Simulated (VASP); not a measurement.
# Al4Bi3As (P-43m) in VASP: single point with HSE06

Aim: the single point of Al4Bi3As with HSE06.

Everything below comes from runs of VASP 6.6.1. Logs are shortened: lines on timing, memory, paths and dates and some standing lists are left out, and cuts for length are marked.

## 1. The cell of the first run

Symmetry: P-43m, No. 215, cubic system. The conventional cell has a = 6.189 Å, b = 6.189 Å, c = 6.189 Å, α = 90.00°, β = 90.00°, γ = 90.00°. As (site symmetry -43m) has 4 Al at 2.54 Å within 3.3 Å. Al (site symmetry 3m) has 1 As at 2.54 Å and 3 Bi at 2.73 Å within 3.3 Å. Within 3.6 Å of Bi (site symmetry -42m) lie 4 Al at 2.73 Å.

## 2. Single point, HSE06

The input, POSCAR:

```
Al4Bi3As
1.0
    6.1887901458      0.0000000000      0.0000000000
    0.0000000000      6.1887901458      0.0000000000
    0.0000000000      0.0000000000      6.1887901458
As Al Bi
1 4 3
Direct
    0.0000000000      0.0000000000      0.0000000000
    0.7632712658      0.7632712658      0.7632712658
    0.2367287342      0.2367287342      0.7632712658
    0.2367287342      0.7632712658      0.2367287342
    0.7632712658      0.2367287342      0.2367287342
    0.5000000000      0.5000000000      0.0000000000
    0.5000000000      0.0000000000      0.5000000000
    0.0000000000      0.5000000000      0.5000000000
```

The input, INCAR.step1:

```
SYSTEM = Al4Bi3As
PREC = Accurate
ENCUT = 520
EDIFF = 1E-5
ISMEAR = -1
SIGMA = 0.02
LREAL = .FALSE.
LASPH = .TRUE.
NELM = 100
ALGO = Normal
ISIF = 2
LWAVE = .TRUE.
LCHARG = .FALSE.
GGA = PE
NBANDS = 41
```

The input, INCAR.step2:

```
SYSTEM = Al4Bi3As
PREC = Accurate
ENCUT = 520
EDIFF = 1E-6
ISMEAR = -1
SIGMA = 0.02
LREAL = .FALSE.
LASPH = .TRUE.
NELM = 100
ALGO = Normal
ISIF = 2
LWAVE = .FALSE.
LCHARG = .FALSE.
GGA = PE
LHFCALC = .TRUE.
HFSCREEN = 0.2079
PRECFOCK = Fast
ISTART = 1
NBANDS = 41
```

The input, KPOINTS:

```
Automatic mesh
0
G
  2 2 2
  0 0 0
```

Potentials or basis: VASP PAW PBE potentials, release 64 (As, Al, Bi_d).

Launch:

```sh
cat potpaw_PBE.64/As/POTCAR potpaw_PBE.64/Al/POTCAR potpaw_PBE.64/Bi_d/POTCAR > POTCAR
cp INCAR.step1 INCAR
mpirun -np 1 vasp_std > vasp.out
cp INCAR.step2 INCAR
mpirun -np 1 vasp_std > vasp.out
```

OUTCAR:

```text
SYSTEM = Al4Bi3As
   PREC = Accurate
   ENCUT = 520
   EDIFF = 1E-6
   ISMEAR = -1
   LREAL = .FALSE.
   LASPH = .TRUE.
   NELM = 100
   ISIF = 2
   GGA = PE
   LHFCALC = .TRUE.
   HFSCREEN = 0.2079
   PRECFOCK = Fast
   ISTART = 1

 ion  position               nearest neighbor table
   1  0.000  0.000  0.000-   2 2.54   3 2.54   4 2.54   5 2.54
   2  0.763  0.763  0.763-   1 2.54   6 2.73   7 2.73   8 2.73
   3  0.237  0.237  0.763-   1 2.54   6 2.73   7 2.73   8 2.73
   4  0.237  0.763  0.237-   1 2.54   6 2.73   7 2.73   8 2.73
   5  0.763  0.237  0.237-   1 2.54   6 2.73   7 2.73   8 2.73
   6  0.500  0.500  0.000-   2 2.73   3 2.73   4 2.73   5 2.73
   7  0.500  0.000  0.500-   2 2.73   3 2.73   4 2.73   5 2.73
   8  0.000  0.500  0.500-   2 2.73   3 2.73   4 2.73   5 2.73

  LATTYP: Found a simple cubic cell.
 ALAT       =     6.1887901458

  Lattice vectors:

 A1 = (   6.1887901458,   0.0000000000,   0.0000000000)
 A2 = (   0.0000000000,   6.1887901458,   0.0000000000)
 A3 = (   0.0000000000,   0.0000000000,   6.1887901458)

Analysis of symmetry for initial positions (statically):
=====================================================================
 Subroutine PRICEL returns:
 Original cell was already a primitive cell.

 Routine SETGRP: Setting up the symmetry group for a
 simple cubic supercell.

 Subroutine GETGRP returns: Found 24 space group operations
 (whereof 24 operations were pure point group operations)
 out of a pool of 48 trial point group operations.

The static configuration has the point symmetry T_d .

Analysis of symmetry for dynamics (positions and initial velocities):
=====================================================================
 Subroutine PRICEL returns:
 Original cell was already a primitive cell.

 Routine SETGRP: Setting up the symmetry group for a
 simple cubic supercell.

 Subroutine GETGRP returns: Found 24 space group operations
 (whereof 24 operations were pure point group operations)
 out of a pool of 48 trial point group operations.

The dynamic configuration has the point symmetry T_d .

 Subroutine INISYM returns: Found 24 space group operations
 (whereof 24 operations are pure point group operations),
[... 95 lines left out ...]
   POTIM  = 0.5000    time-step for ionic-motion
   TEBEG  =    0.0;   TEEND  =   0.0 temperature during run
   PSTRESS=    0.0 pullay stress
   NELECT =      62.0000    total number of electrons
   NUPDOWN=      -1.0000    fix difference up-down
   EMIN   =  10.00;   EMAX   =-10.00  energy-range for DOS
   EFERMI =   0.00;   METHOD = LEGACY
   ISMEAR =    -1;   SIGMA  =   0.02  broadening in eV -4-tet -1-fermi 0-gaus
   EFERMI_NEDOS =   21; number of points for ismear=-14 and -15
   IALGO  =     38    algorithm
   IMIX   =      1    mixing-type and parameters
     AMIX     =   0.40;   BMIX     =  1.00
     AMIX_MAG =   1.60;   BMIX_MAG =  1.00
  volume/ion in A,a.u.               =      29.63       199.95
  Fermi-wavevector in a.u.,A,eV,Ry     =   1.046967  1.978481 14.913887  1.096140
  Thomas-Fermi vector in A             =   2.181827
   LORBIT       =      0    0 simple, 1 ext, 2 COOP (PROOUT), +10 PAW based schemes
   GGA     = PE    functional components
   LHFCALC =     T    Hartree Fock is set to
   PRECFOCK=fast      Normal, Fast or Accurate (Low or Medium for compatibility)
   ENCUT4O =  -1.0   cutoff for four orbital integrals eV
   NKREDX  =     1    reduce k-point grid by
   NKREDY  =     1    reduce k-point grid by
   NKREDZ  =     1    reduce k-point grid by
   AEXX    =    0.2500 exact exchange contribution
   HFSCREEN=    0.2079 screening length (either q_TF or 0.3 A-1)
   HFSCREENC=   0.2079 screening length for correlation (either q_TF or 0.3 A-1)
   ENCUTFOCK=  -1.0 apply spherical cutoff to Coloumb kernel
   IVDW    =     0    specifies the selected vdW correction
   LEPSILON=     F    determine dielectric tensor
   LRPA    =     F    only Hartree local field effects (RPA)
 non-spin polarized calculation
  energy-cutoff  :      520.00
  volume of cell :      237.04
 maximum number of plane-waves:      6432
 NGX is ok and might be reduce to    48
  NGX = 28; NGY = 28; NGZ = 28

 number of electron      61.9999964 magnetization

 Free energy of the ion-electron system (eV)
  ---------------------------------------------------
  ext. energy  EPLUGINS =         0.00000000
  ---------------------------------------------------
  free energy    TOTEN  =       -36.23782581 eV

  energy without entropy =      -36.23782569  energy(sigma->0) =      -36.23782575

 E-fermi :   4.5879     XC(G=0):  -7.2845

 val. band max:        4.2843871072   @ k =   0.0000   0.0000   0.0000
 cond. band min:       4.8693695689   @ k =   0.0000   0.0000   0.0000
 fundamental gap:      0.5849824617
 Fermi energy:         4.5878643656

 k-point     1 :       0.0000    0.0000    0.0000
  band No.  band energies     occupation
      1     -19.5643      2.00000
      2     -19.5643      2.00000
      3     -19.5643      2.00000
      4     -19.5542      2.00000
      5     -19.5542      2.00000
      6     -19.5542      2.00000
[... 165 lines left out ...]
     40       8.8624      0.00000
     41       8.9641      0.00000

------------------------ aborting loop because EDIFF is reached ----------------------------------------

  FORCE on cell =-STRESS in cart. coord.  units (eV):
  Direction    XX          YY          ZZ          XY          YZ          ZX
  --------------------------------------------------------------------------------------
  -------------------------------------------------------------------------------------
  Total       -0.4575461     -0.4575461     -0.4575461      0.0000000      0.0000000      0.0000000
  in kB       -3.0926313     -3.0926313     -3.0926313      0.0000000      0.0000000      0.0000000
  external PRESSURE =      -3.0926313 kB  Pullay stress =       0.0000000 kB

 VOLUME and BASIS-vectors are now :
 -----------------------------------------------------------------------------
  energy-cutoff  :      520.00
  volume of cell :      237.04
      direct lattice vectors                 reciprocal lattice vectors
     6.188790146  0.000000000  0.000000000     0.161582470  0.000000000  0.000000000
     0.000000000  6.188790146  0.000000000     0.000000000  0.161582470  0.000000000
     0.000000000  0.000000000  6.188790146     0.000000000  0.000000000  0.161582470

 POSITION                                       TOTAL-FORCE (eV/Angst)
 -----------------------------------------------------------------------------------
      0.00000      0.00000      0.00000        -0.000000      0.000000      0.000000
      4.72373      4.72373      4.72373        -0.042726     -0.042726     -0.042726
      1.46506      1.46506      4.72373         0.042726      0.042726     -0.042726
      1.46506      4.72373      1.46506         0.042726     -0.042726      0.042726
      4.72373      1.46506      1.46506        -0.042726      0.042726      0.042726
      3.09440      3.09440      0.00000        -0.000000      0.000000      0.000000
      3.09440      0.00000      3.09440        -0.000000      0.000000      0.000000
      0.00000      3.09440      3.09440        -0.000000      0.000000      0.000000
 -----------------------------------------------------------------------------------
    total drift:                               -0.000002      0.000003     -0.000008

  FREE ENERGIE OF THE ION-ELECTRON SYSTEM (eV)
  ---------------------------------------------------
  free  energy   TOTEN  =       -36.2378258113 eV

  energy  without entropy=      -36.2378256908  energy(sigma->0) =      -36.23782575
```

OUTCAR.step1:

```text
SYSTEM = Al4Bi3As
   PREC = Accurate
   ENCUT = 520
   EDIFF = 1E-5
   ISMEAR = -1
   LREAL = .FALSE.
   LASPH = .TRUE.
[... 397 lines left out ...]
      3.09440      3.09440      0.00000         0.000000     -0.000000     -0.000000
      3.09440      0.00000      3.09440         0.000000     -0.000000      0.000000
      0.00000      3.09440      3.09440         0.000000      0.000000      0.000000
 -----------------------------------------------------------------------------------
    total drift:                               -0.000000     -0.000000     -0.000000

  FREE ENERGIE OF THE ION-ELECTRON SYSTEM (eV)
  ---------------------------------------------------
  free  energy   TOTEN  =       -30.8410443697 eV

  energy  without entropy=      -30.8304769383  energy(sigma->0) =      -30.83576065
```

OSZICAR.step1:

```text
N       E                     dE             d eps       ncg     rms          rms(c)
DAV:   1     0.553844299326E+03    0.55384E+03   -0.28934E+04   328   0.148E+03
DAV:   2     0.290207877707E+02   -0.52482E+03   -0.50476E+03   352   0.381E+02
DAV:   3    -0.287241963704E+02   -0.57745E+02   -0.56488E+02   389   0.146E+02
DAV:   4    -0.311479742752E+02   -0.24238E+01   -0.24103E+01   366   0.328E+01
DAV:   5    -0.312753765887E+02   -0.12740E+00   -0.12736E+00   477   0.695E+00    0.505E+00
DAV:   6    -0.309164020481E+02    0.35897E+00   -0.38777E-01   398   0.237E+00    0.288E+00
DAV:   7    -0.308369212200E+02    0.79481E-01   -0.39412E-01   364   0.263E+00    0.739E-01
DAV:   8    -0.308387331905E+02   -0.18120E-02   -0.40300E-02   444   0.105E+00    0.204E-01
DAV:   9    -0.308403186545E+02   -0.15855E-02   -0.79785E-03   375   0.315E-01    0.120E-01
DAV:  10    -0.308407761097E+02   -0.45746E-03   -0.13176E-03   412   0.170E-01    0.536E-02
DAV:  11    -0.308410166389E+02   -0.24053E-03   -0.65630E-04   332   0.959E-02    0.186E-02
DAV:  12    -0.308410356478E+02   -0.19009E-04   -0.93457E-05   372   0.332E-02    0.105E-02
DAV:  13    -0.308410443697E+02   -0.87220E-05   -0.33081E-05   315   0.208E-02
   1 F= -.30841044E+02 E0= -.30835761E+02  d E =-.105674E-01
```

It took 14 min on 1 thread of Intel Xeon 6975P-C, shared host; peak memory 0.46 GiB.

What came out:

```
Free energy            : -36.2378 eV
Pressure               : -0.3 GPa
Largest force          : 0.074 eV/Å
Band gap on the k mesh : 0.58 eV, direct
```

Forces on the atoms (eV/Å):
```
As   0.000  0.000  0.000
Al  -0.043 -0.043 -0.043
Al   0.043  0.043 -0.043
Al   0.043 -0.043  0.043
Al  -0.043  0.043  0.043
Bi   0.000  0.000  0.000
Bi   0.000  0.000  0.000
Bi   0.000  0.000  0.000
```

Levels at points of the mesh, in eV from the valence-band top:
```
           k point  band 27  band 28  band 29  band 30  band 31  band 32  band 33  band 34  band 35  band 36
(0.00, 0.00, 0.00)    -2.31    -2.31     0.00     0.00     0.00     0.58     1.30     1.30     2.00     2.00
(0.50, 0.00, 0.00)    -2.84    -1.90    -1.90    -1.20    -1.20     2.14     2.25     3.13     3.40     4.52
(0.50, 0.50, 0.00)    -2.75    -1.54    -1.54    -0.95    -0.57     2.57     2.62     3.15     3.15     4.85
(0.50, 0.50, 0.50)    -0.83    -0.83    -0.83    -0.51    -0.51     1.01     1.42     1.42     1.42     4.05
```

Caveat: the k points lie up to 0.51 Å⁻¹ apart; the PAW data sets were made with another functional, which shifts forces and pressure a little; spin-orbit coupling is left out, which moves the levels of the heavy elements.
